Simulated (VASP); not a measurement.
Given:

```yaml
crystal:
  lattice:
    - [0.00000, 2.98841, 2.98841]
    - [2.98841, 0.00000, 2.98841]
    - [2.98841, 2.98841, 0.00000]
  atoms:
    - { symbol: Sr, position: [0.00000, 0.00000, 0.00000] }
    - { symbol: S, position: [0.50000, 0.50000, 0.50000] }
```

Calculation: PBEsol GGA with spin-orbit coupling, VASP's PBE PAW potentials (set 64) (plane waves; VASP). Settings: 400 eV cut-off, 7×7×7 Γ-centred mesh, Gaussian smearing of 0.050 eV, potentials Sr_sv S.

Task: What does the run give for the energy per atom (σ→0), band gap (over mesh and band path) with the smallest direct gap where there is one?

Result: 
```
Property                                                Value
---------------------------------------------  --------------
band gap (over mesh and band path)                    2.24 eV
smallest direct gap (over mesh and band path)         2.71 eV
energy per atom (σ→0)                          -5.337 eV/atom
```

The compound is SrS in the rock salt structure. It was relaxed first.
